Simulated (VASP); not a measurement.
**What spin-orbit coupling changes in CrIr3**

Aim: run bands, DOS and a relaxation of CrIr3 twice, without and with spin-orbit coupling. All runs use r2SCAN. Left out of this account: 1 further run (fields: a reference on another mesh). The start is a computed cell from the Materials Project.

Calculated with VASP 6.6.1; r2SCAN, spin-polarised from a ferromagnetic start; plane waves and PAW (Cr_pv, Ir), in the first sound run; inputs show where later runs differ.

## 1. Starting point

Symmetry: Pm-3m, No. 221, cubic system. Conventional cell: a = 3.814 Å, b = 3.814 Å, c = 3.814 Å, α = 90.00°, β = 90.00°, γ = 90.00°. Nearest to Cr lie 12 Ir at 2.70 Å. Ir has 4 Cr at 2.70 Å and 8 Ir at 2.70 Å nearest. Farther neighbours are not listed.

Structure file:

```xyz
4
Lattice="3.8141 0.0000 0.0000 0.0000 3.8141 0.0000 0.0000 0.0000 3.8141" Properties=species:S:1:pos:R:3 pbc="T T T"
Cr    0.0000    0.0000    0.0000
Ir    0.0000    1.9071    1.9071
Ir    1.9071    1.9071    0.0000
Ir    1.9071    0.0000    1.9071
```

## 2. Bands along the symmetry lines (r2SCAN)

The mesh alone shows little of the dispersion and can miss band extrema, so KPOINTS_OPT adds a path through the symmetry points after the self-consistent cycle. r2SCAN adds the kinetic-energy density, costs more than a GGA and is run with LASPH.

Contents of INCAR:

```
SYSTEM = CrIr3
PREC = Accurate
ENCUT = 400
EDIFF = 1E-06
NELM = 100
ISMEAR = -1
SIGMA = 0.05
LREAL = .FALSE.
ALGO = Normal
METAGGA = R2SCAN
LASPH = .TRUE.
NBANDS = 38
ISPIN = 2
MAGMOM = 3 0.6 0.6 0.6
LMAXMIX = 4
LORBIT = 11
LWAVE = .FALSE.
LCHARG = .FALSE.
KPAR = 4
```

Contents of POSCAR:

```
CrIr3
1.0
    3.8141374133      0.0000000000      0.0000000000
    0.0000000000      3.8141374133      0.0000000000
    0.0000000000      0.0000000000      3.8141374133
Cr Ir
1 3
Direct
    0.0000000000      0.0000000000      0.0000000000
    0.0000000000      0.5000000000      0.5000000000
    0.5000000000      0.5000000000      0.0000000000
    0.5000000000      0.0000000000      0.5000000000
```

Contents of KPOINTS:

```
Automatic mesh
0
Gamma
7 7 7
0 0 0
```

Contents of KPOINTS_OPT:

```
Line mode
16
Line-mode
Reciprocal
  0.00000000   0.00000000   0.00000000 GAMMA
  0.00000000   0.50000000   0.00000000 X

  0.00000000   0.50000000   0.00000000 X
  0.50000000   0.50000000   0.00000000 M

  0.50000000   0.50000000   0.00000000 M
  0.00000000   0.00000000   0.00000000 GAMMA

  0.00000000   0.00000000   0.00000000 GAMMA
  0.50000000   0.50000000   0.50000000 R

  0.50000000   0.50000000   0.50000000 R
  0.00000000   0.50000000   0.00000000 X

  0.50000000   0.50000000   0.00000000 M
  0.50000000   0.50000000   0.50000000 R
```

The projector-augmented-wave data sets are Cr_pv and Ir (PBE family, release 64).

On the command line:

```
$ mpirun -np 4 vasp_std
```

What it wrote:

```text
[banner, memory and clock lines left out]
running    4 mpi-ranks, on    1 nodes
 distrk:  each k-point on    1 cores,    4 groups
 distr:  one band on    1 cores,    1 groups

 POSCAR found type information on POSCAR CrIr
 POSCAR found :  2 types and       4 ions
|                                                                             |
|               ----> ADVICE to this user running VASP <----                  |
|                                                                             |
|     You enforced a specific xc type in the INCAR file but a different       |
|     [... a line on the potential file left out ...]
|     I HOPE YOU KNOW WHAT YOU ARE DOING!                                     |
|                                                                             |

 LDA part: xc-table for (None), standard interpolation
 POSCAR, INCAR and KPOINTS ok, starting setup
 FFT: planning ... GRIDC
 FFT: planning ... GRID_SOFT
 FFT: planning ... GRID
 WAVECAR not read
 entering main loop
       N       E                     dE             d eps       ncg     rms          rms(c)
DAV:   1     0.232210986780E+03    0.23221E+03   -0.15310E+04  3056   0.905E+02
DAV:   2    -0.167165904038E+03   -0.39938E+03   -0.36113E+03  3082   0.317E+02
DAV:   3    -0.183582960324E+03   -0.16417E+02   -0.16016E+02  3592   0.790E+01
DAV:   4    -0.183801979521E+03   -0.21902E+00   -0.21885E+00  3458   0.847E+00
DAV:   5    -0.183808341679E+03   -0.63622E-02   -0.63619E-02  3660   0.142E+00    0.313E+01
DAV:   6    -0.182394611977E+03    0.14137E+01   -0.57149E+01  3292   0.439E+01    0.741E+02
DAV:   7    -0.182325296743E+03    0.69315E-01   -0.11497E+00  3328   0.729E+00    0.735E+02
DAV:   8    -0.182702180260E+03   -0.37688E+00   -0.24839E-02  3788   0.124E+00    0.733E+02
DAV:   9    -0.178890879854E+03    0.38113E+01   -0.23753E+01  3310   0.297E+01    0.607E+02
DAV:  10    -0.168482601314E+03    0.10408E+02   -0.44958E+00  3434   0.166E+01    0.572E+02
DAV:  11    -0.166848894155E+03    0.16337E+01   -0.16749E+00  3334   0.117E+01    0.550E+02
DAV:  12    -0.171660803727E+03   -0.48119E+01   -0.31420E+00  3466   0.224E+01    0.410E+02
DAV:  13    -0.151331664632E+03    0.20329E+02   -0.20994E+01  3660   0.361E+01    0.389E+02
DAV:  14    -0.124047203664E+03    0.27284E+02   -0.34514E+00  3520   0.190E+01    0.217E+02
DAV:  15    -0.130190183186E+03   -0.61430E+01   -0.91388E-01  3314   0.102E+01    0.224E+02
DAV:  16    -0.125660970869E+03    0.45292E+01   -0.12514E+00  3540   0.969E+00    0.204E+02
DAV:  17    -0.123513602958E+03    0.21474E+01   -0.79925E-01  3358   0.112E+01    0.199E+02
DAV:  18    -0.126070762981E+03   -0.25572E+01   -0.10837E+00  3424   0.108E+01    0.227E+02
DAV:  19    -0.125539390946E+03    0.53137E+00   -0.12638E+01  3458   0.377E+01    0.678E+02
DAV:  20    -0.152648089847E+03   -0.27109E+02   -0.42571E+00  3376   0.212E+01    0.475E+02
DAV:  21    -0.172006255534E+03   -0.19358E+02   -0.11556E+01  3398   0.198E+01    0.245E+02
DAV:  22    -0.172964145268E+03   -0.95789E+00   -0.17919E+00  3552   0.116E+01    0.121E+02
DAV:  23    -0.173176534729E+03   -0.21239E+00   -0.10592E+00  3434   0.703E+00    0.538E+01
DAV:  24    -0.173673941835E+03   -0.49741E+00   -0.12448E+00  3446   0.728E+00    0.301E+02
DAV:  25    -0.172681008084E+03    0.99293E+00   -0.15701E+01  3328   0.189E+01    0.157E+02
DAV:  26    -0.173241675276E+03   -0.56067E+00   -0.51801E-01  3234   0.598E+00    0.576E+01
DAV:  27    -0.173212237915E+03    0.29437E-01   -0.59387E-02  3346   0.162E+00    0.282E+01
DAV:  28    -0.173203304007E+03    0.89339E-02   -0.16593E-02  3604   0.817E-01    0.190E+01
DAV:  29    -0.173208403418E+03   -0.50994E-02   -0.66786E-02  3704   0.151E+00    0.916E+00
DAV:  30    -0.173195657016E+03    0.12746E-01   -0.25409E-02  3220   0.123E+00    0.673E+00
DAV:  31    -0.173216109502E+03   -0.20452E-01   -0.63505E-02  3402   0.159E+00    0.432E+00
DAV:  32    -0.173211093016E+03    0.50165E-02   -0.39467E-03  3246   0.411E-01    0.545E+00
DAV:  33    -0.173201983321E+03    0.91097E-02   -0.12817E-02  3536   0.740E-01    0.550E+00
DAV:  34    -0.173200191589E+03    0.17917E-02   -0.43839E-03  3558   0.407E-01    0.416E+00
DAV:  35    -0.173200068271E+03    0.12332E-03   -0.11724E-03  3412   0.204E-01    0.264E+00
DAV:  36    -0.173200199314E+03   -0.13104E-03   -0.39863E-04  3194   0.154E-01    0.223E+00
DAV:  37    -0.173200677545E+03   -0.47823E-03   -0.14282E-03  3318   0.244E-01    0.112E+00
DAV:  38    -0.173200610275E+03    0.67271E-04   -0.24973E-04  3362   0.105E-01    0.635E-01
DAV:  39    -0.173200556497E+03    0.53778E-04   -0.94180E-05  3630   0.643E-02    0.488E-01
DAV:  40    -0.173200565818E+03   -0.93214E-05   -0.34242E-05  3522   0.322E-02    0.264E-01
DAV:  41    -0.173200568710E+03   -0.28914E-05   -0.48509E-05  3454   0.433E-02    0.469E-02
DAV:  42    -0.173200569630E+03   -0.92015E-06   -0.25872E-06  2802   0.104E-02
   1 F= -.17320057E+03 E0= -.17318878E+03  d E =-.235705E-01  mag=     1.1946
 Start KPOINTS_OPT (optional k-point list driver)
k-point batch [1-20\96]
       N       E                     dE             ncg
DAV:   1     0.781240219834E+04   -0.22384E+04     3056
DAV:   2     0.617662172910E+02   -0.77506E+04     3052
DAV:   3    -0.251834504063E+03   -0.31360E+03     3528
DAV:   4    -0.256291228505E+03   -0.44567E+01     3414
DAV:   5    -0.256424371841E+03   -0.13314E+00     3592
DAV:   6    -0.256429379804E+03   -0.50080E-02     3548
DAV:   7    -0.256429592035E+03   -0.21223E-03     3688
DAV:   8    -0.256429601672E+03   -0.96362E-05     3548
DAV:   9    -0.256429602047E+03   -0.37558E-06     2090
[...]
k-point batch [81-96\96]
       N       E                     dE             ncg
DAV:   1     0.944047432491E+04   -0.14829E+05     2496
DAV:   2     0.352669860803E+04   -0.59138E+04     2456
DAV:   3     0.329432255681E+04   -0.23238E+03     2784
DAV:   4     0.329101504728E+04   -0.33075E+01     2876
DAV:   5     0.329091851948E+04   -0.96528E-01     2944
DAV:   6     0.329091480400E+04   -0.37155E-02     2974
DAV:   7     0.329091464977E+04   -0.15423E-03     3074
DAV:   8     0.329091464268E+04   -0.70918E-05     2816
DAV:   9     0.329091464239E+04   -0.28282E-06     1830
```

Run time: 2.2 min. Hardware: 4 MPI ranks of Intel Xeon 6975P-C (Granite Rapids), shared host; peak memory 0.97 GiB.

The logs omit lines about the potential files and the build; timing stands in the text.

OUTCAR, selected parts (step 2):

```text
ion  position               nearest neighbor table
   1  0.000  0.000  0.000-   2 2.70   3 2.70   4 2.70   2 2.70   4 2.70   2 2.70   3 2.70   2 2.70
                             3 2.70   4 2.70   4 2.70   3 2.70
   2  0.000  0.500  0.500-   1 2.70   3 2.70   4 2.70   1 2.70   3 2.70   1 2.70   4 2.70   1 2.70
                             3 2.70   4 2.70   3 2.70   4 2.70
   3  0.500  0.500  0.000-   1 2.70   2 2.70   4 2.70   2 2.70   4 2.70   1 2.70   4 2.70   4 2.70
                             1 2.70   2 2.70   2 2.70   1 2.70
   4  0.500  0.000  0.500-   1 2.70   2 2.70   3 2.70   1 2.70   3 2.70   2 2.70   3 2.70   3 2.70
                             1 2.70   2 2.70   1 2.70   2 2.70

  LATTYP: Found a simple cubic cell.
 ALAT       =     3.8141374133

 Subroutine GETGRP returns: Found 48 space group operations
 (whereof 48 operations were pure point group operations)

The static configuration has the point symmetry O_h .

 Found     20 irreducible k-points:

   k-points           NKPTS =     20   k-points in BZ     NKDIM =     20   number of bands    NBANDS=     38

   dimension x,y,z NGX =    28 NGY =   28 NGZ =   28
   dimension x,y,z NGXF=    56 NGYF=   56 NGZF=   56

   ENCUT  =  400.0 eV  29.40 Ry    5.42 a.u.   6.22  6.22  6.22*2*pi/ulx,y,z

   NELECT =      39.0000    total number of electrons

 k-points in reciprocal lattice and weights: Automatic mesh
   0.00000000  0.00000000  0.00000000       0.003
   0.14285714  0.00000000  0.00000000       0.017
   0.28571429  0.00000000  0.00000000       0.017
   0.42857143  0.00000000  0.00000000       0.017
   0.14285714  0.14285714  0.00000000       0.035
   0.28571429  0.14285714  0.00000000       0.070
   0.42857143  0.14285714  0.00000000       0.070
   0.28571429  0.28571429  0.00000000       0.035
   0.42857143  0.28571429  0.00000000       0.070
[...]
0.42857143  0.42857143  0.28571429       0.070
   0.42857143  0.42857143  0.42857143       0.023

 average (electrostatic) potential at core
       1 -71.8618       2 -53.8513       3 -53.8513       4 -53.8513

 E-fermi :   9.7686

 spin component 1
 k-point     1 :       0.0000    0.0000    0.0000
  band No.  band energies     occupation
    ...
     11       6.8988      1.00000
     12       6.8988      1.00000
     13       6.8989      1.00000
     14       8.9848      1.00000
     15       8.9848      1.00000
     16      10.6562      0.00000
     17      10.6562      0.00000
     18      10.9786      0.00000
     19      11.1532      0.00000
     20      11.1532      0.00000
    ...

 k-point     2 :       0.1429    0.0000    0.0000
  band No.  band energies     occupation
    ...
     13       7.0348      1.00000
     14       8.7789      1.00000
     15       9.0516      1.00000
     16       9.7427      0.62643
     17       9.7427      0.62642
     18      10.2862      0.00003
     19      10.5053      0.00000
     20      10.8401      0.00000
     21      10.9301      0.00000
     22      11.0468      0.00000
    ...

 k-point     3 :       0.2857    0.0000    0.0000
  band No.  band energies     occupation
    ...
     16       8.2125      1.00000
     17       8.8339      1.00000
     18       9.2176      0.99998
     19       9.4610      0.99787
     20       9.7514      0.58485
     21      10.1898      0.00022
     22      10.1898      0.00022
     23      10.5045      0.00000
     24      10.9890      0.00000
     25      11.1430      0.00000
    ...

 k-point     4 :       0.4286    0.0000    0.0000
  band No.  band energies     occupation
    ...
     18       8.7038      1.00000
     19       8.7237      1.00000
     20       9.1639      0.99999
     21       9.1639      0.99999
     22       9.4920      0.99606
     23      10.2310      0.00010
     24      10.9866      0.00000
     25      11.1385      0.00000
     26      11.9767      0.00000
     27      18.2258      0.00000
    ...

 k-point     5 :       0.1429    0.1429    0.0000
  band No.  band energies     occupation
    ...
     14       8.7282      1.00000
     15       9.0174      1.00000
     16       9.0203      1.00000
     17       9.1176      1.00000
     18       9.2375      0.99998
     19      10.0910      0.00158
     20      10.3807      0.00000
     21      10.6511      0.00000
     22      10.9478      0.00000
     23      10.9786      0.00000
    ...

 k-point     6 :       0.2857    0.1429    0.0000
  band No.  band energies     occupation
    ...
     16       8.0342      1.00000
     17       8.3681      1.00000
     18       9.2497      0.99997
     19       9.3937      0.99945
     20       9.7478      0.60214
     21      10.0511      0.00350
     22      10.1819      0.00026
     23      10.8891      0.00000
     24      10.9756      0.00000
     25      11.4183      0.00000
    ...

  Total       -0.1324995     -0.1324995     -0.1324995     -0.0000000     -0.0000000      0.0000000
  in kB       -3.8259190     -3.8259190     -3.8259190     -0.0000000     -0.0000000      0.0000000
  external PRESSURE =      -3.8259190 kB  Pullay stress =       0.0000000 kB

  energy-cutoff  :      400.00
  volume of cell :       55.49
      direct lattice vectors                 reciprocal lattice vectors
     3.814137413  0.000000000  0.000000000     0.262182478  0.000000000  0.000000000
     0.000000000  3.814137413  0.000000000     0.000000000  0.262182478  0.000000000
     0.000000000  0.000000000  3.814137413     0.000000000  0.000000000  0.262182478

 POSITION                                       TOTAL-FORCE (eV/Angst)
 -----------------------------------------------------------------------------------
      0.00000      0.00000      0.00000         0.000000      0.000000      0.000000
      0.00000      1.90707      1.90707         0.000000      0.000000      0.000000
      1.90707      1.90707      0.00000         0.000000      0.000000      0.000000
      1.90707      0.00000      1.90707         0.000000      0.000000      0.000000
 -----------------------------------------------------------------------------------
    total drift:                               -0.000000      0.000000      0.000000

  FREE ENERGIE OF THE ION-ELECTRON SYSTEM (eV)
  ---------------------------------------------------
  free  energy   TOTEN  =      -173.2005696299 eV

  energy  without entropy=     -173.1769991563  energy(sigma->0) =     -173.18878439

 total charge
# of ion       s       p       d       tot
------------------------------------------
    1        0.535   6.325   4.062  10.922
    2        0.712   0.750   6.964   8.426
    3        0.712   0.750   6.964   8.426
    4        0.712   0.750   6.964   8.426
--------------------------------------------------
tot          2.671   8.575  24.954  36.200

 magnetization (x)
# of ion       s       p       d       tot
------------------------------------------
    1        0.055   0.044   2.298   2.397
    2       -0.021  -0.026  -0.376  -0.422
    3       -0.021  -0.026  -0.376  -0.422
    4       -0.021  -0.026  -0.376  -0.422
--------------------------------------------------
tot         -0.008  -0.033   1.171   1.129

[... 6 further parts left out ...]
```

The cell holds one magnetic atom, so no antiferromagnetic order fits into it. The k-mesh is coarse for a metal. Spin-orbit coupling is off here; with elements this heavy it splits and shifts levels by tenths of an eV or more. SCAN-type functionals tend to overstate the moments of itinerant magnets. The PAW data sets were made with PBE, which is usual practice but a small mismatch for other functionals.

Numbers from this step:

```
electronic steps                                  : 42
electrons                                         : 39
bands                                             : 38
irreducible k points                              : 20
symmetry operations                               : 48
free energy (TOTEN)                               : -173.2006 eV
energy at zero smearing                           : -173.1888 eV
Fermi energy                                      : 9.769 eV
pressure                                          : -0.3826 GPa
moment of the cell, from the last line of the log : 1.195 μB
metallic                                          : yes
```

Spin moment in the PAW sphere by atom:

| atom | spin moment in the PAW sphere (μB) |
| --- | --- |
| Cr1 | 2.40 |
| Ir2 | -0.42 |
| Ir3 | -0.42 |
| Ir4 | -0.42 |

Spin up. Electronic bands along the path, in eV, zero at the Fermi level; # counts the bands kept:

| point | #13 | #14 | #15 | #16 | #17 | #18 | #19 | #20 |
| --- | --- | --- | --- | --- | --- | --- | --- | --- |
| Γ | 0.89 | 0.89 | 1.21 | 1.39 | 1.39 | 1.39 | 1.47 | 2.20 |
| 0.53 of the way | -1.46 | -0.68 | -0.57 | -0.18 | 0.12 | 0.56 | 0.56 | 0.78 |
| X | -1.25 | -1.25 | -1.24 | -1.15 | -0.96 | -0.96 | -0.23 | 0.41 |
| 0.53 of the way | -1.29 | -1.28 | -1.21 | -1.19 | -1.14 | -0.99 | 0.55 | 0.66 |
| M | -2.03 | -1.94 | -1.94 | -1.56 | -0.84 | -0.61 | -0.61 | -0.49 |
| 0.47 of the way | -2.13 | -1.50 | -0.63 | -0.37 | -0.22 | 0.07 | 0.45 | 0.64 |
| Γ | 0.89 | 0.89 | 1.21 | 1.39 | 1.39 | 1.39 | 1.47 | 2.20 |
| 0.53 of the way | -2.12 | -1.77 | -1.45 | -1.45 | -0.38 | -0.38 | 1.10 | 1.10 |
| R | -0.34 | -0.34 | -0.34 | -0.24 | 0.94 | 0.94 | 1.00 | 1.00 |
| 0.47 of the way | -2.40 | -2.37 | -2.18 | -1.79 | 0.66 | 0.72 | 0.75 | 0.82 |
| X | -1.25 | -1.25 | -1.24 | -1.15 | -0.96 | -0.96 | -0.23 | 0.41 |
| jump to M | -2.03 | -1.94 | -1.94 | -1.56 | -0.84 | -0.61 | -0.61 | -0.49 |
| 0.47 of the way | -2.38 | -2.27 | -2.27 | -2.24 | 0.31 | 0.32 | 0.32 | 0.49 |
| R | -0.34 | -0.34 | -0.34 | -0.24 | 0.94 | 0.94 | 1.00 | 1.00 |

Of the projections kept (Cr, Ir), the largest for each band there; the rest of the weight can lie on other orbitals:

| point | #13 | #14 | #15 | #16 | #17 | #18 | #19 | #20 |
| --- | --- | --- | --- | --- | --- | --- | --- | --- |
| Γ | Ir 0.71 | Ir 0.71 | Cr 1.00 | Cr 0.59 | Cr 0.59 | Cr 0.59 | Ir 1.00 | Ir 1.00 |
| X | Ir 0.98 | Ir 0.98 | Ir 1.00 | Cr 0.75 | Cr 0.72 | Cr 0.72 | Cr 0.66 | Ir 1.00 |
| M | Ir 1.00 | Ir 0.99 | Ir 0.99 | Cr 0.99 | Ir 1.00 | Cr 0.72 | Cr 0.72 | Ir 1.00 |
| Γ | Ir 0.71 | Ir 0.71 | Cr 1.00 | Cr 0.59 | Cr 0.59 | Cr 0.59 | Ir 1.00 | Ir 1.00 |
| R | Ir 0.76 | Ir 0.76 | Ir 0.76 | Ir 1.00 | Ir 0.61 | Ir 0.61 | Cr 0.55 | Cr 0.55 |
| X | Ir 0.98 | Ir 0.98 | Ir 1.00 | Cr 0.75 | Cr 0.72 | Cr 0.72 | Cr 0.66 | Ir 1.00 |

Spin down. The electronic bands at the labelled points (eV, zero at the Fermi level; # counts the bands kept):

| point | #13 | #14 | #15 | #16 | #17 | #18 | #19 | #20 |
| --- | --- | --- | --- | --- | --- | --- | --- | --- |
| Γ | 1.32 | 1.95 | 1.95 | 1.95 | 2.36 | 2.36 | 2.36 | 2.96 |
| 0.53 of the way | -1.09 | -0.67 | -0.42 | 0.25 | 1.76 | 1.76 | 1.96 | 2.37 |
| X | -1.65 | -1.65 | -1.50 | -0.05 | 0.96 | 0.96 | 1.83 | 1.96 |
| 0.53 of the way | -1.61 | -1.44 | -1.17 | -0.74 | -0.04 | 1.47 | 1.95 | 2.14 |
| M | -2.36 | -2.19 | -1.27 | -1.15 | -1.07 | 1.37 | 1.37 | 1.85 |
| 0.47 of the way | -1.62 | -1.50 | -0.45 | -0.04 | 0.61 | 1.92 | 1.96 | 2.21 |
| Γ | 1.32 | 1.95 | 1.95 | 1.95 | 2.36 | 2.36 | 2.36 | 2.96 |
| 0.53 of the way | -1.95 | -1.36 | -1.36 | -0.57 | 1.50 | 1.62 | 1.62 | 2.69 |
| R | -0.29 | -0.20 | -0.20 | -0.20 | 1.35 | 1.35 | 1.35 | 2.53 |
| 0.47 of the way | -2.10 | -1.69 | -1.64 | -0.64 | 1.00 | 1.68 | 2.00 | 2.21 |
| X | -1.65 | -1.65 | -1.50 | -0.05 | 0.96 | 0.96 | 1.83 | 1.96 |
| jump to M | -2.36 | -2.19 | -1.27 | -1.15 | -1.07 | 1.37 | 1.37 | 1.85 |
| 0.47 of the way | -1.93 | -1.93 | -1.57 | -0.96 | 0.28 | 1.81 | 1.81 | 2.44 |
| R | -0.29 | -0.20 | -0.20 | -0.20 | 1.35 | 1.35 | 1.35 | 2.53 |

Of the projections kept (Cr, Ir), the largest for each band there; the rest of the weight can lie on other orbitals:

| point | #13 | #14 | #15 | #16 | #17 | #18 | #19 | #20 |
| --- | --- | --- | --- | --- | --- | --- | --- | --- |
| Γ | Ir 1.00 | Ir 1.00 | Ir 1.00 | Ir 1.00 | Ir 0.85 | Ir 0.85 | Ir 0.85 | Cr 0.76 |
| X | Ir 0.99 | Ir 0.99 | Ir 1.00 | Ir 1.00 | Cr 0.80 | Cr 0.80 | Cr 0.96 | Ir 1.00 |
| M | Ir 1.00 | Ir 1.00 | Cr 0.54 | Ir 1.00 | Ir 1.00 | Cr 0.84 | Cr 0.84 | Cr 0.99 |
| Γ | Ir 1.00 | Ir 1.00 | Ir 1.00 | Ir 1.00 | Ir 0.85 | Ir 0.85 | Ir 0.85 | Cr 0.76 |
| R | Ir 1.00 | Ir 0.80 | Ir 0.80 | Ir 0.80 | Ir 1.00 | Ir 1.00 | Ir 1.00 | Cr 0.65 |
| X | Ir 0.99 | Ir 0.99 | Ir 1.00 | Ir 1.00 | Cr 0.80 | Cr 0.80 | Cr 0.96 | Ir 1.00 |

There is no gap at this level.

[end of part 1 of 4]

[Lines on the potential files, build, host, timing and source positions are cut from VASP's logs without a mark.]

[Logs are printed without paths, hosts, clocks, repeated set-up lines and the standing remarks that a program may print on its own settings, such as how far it seeks lower states.]

[Hosts, paths, dates, database ids (printed as entryN), source tags and the programs' standing remarks are cut or masked in the printed files.]

[A measured line is paired with the nearest computed mode of its activity, which favours agreement.]

[In band tables of VASP the shares of atoms and orbitals are scaled to a sum of 1 inside the atoms' spheres.]
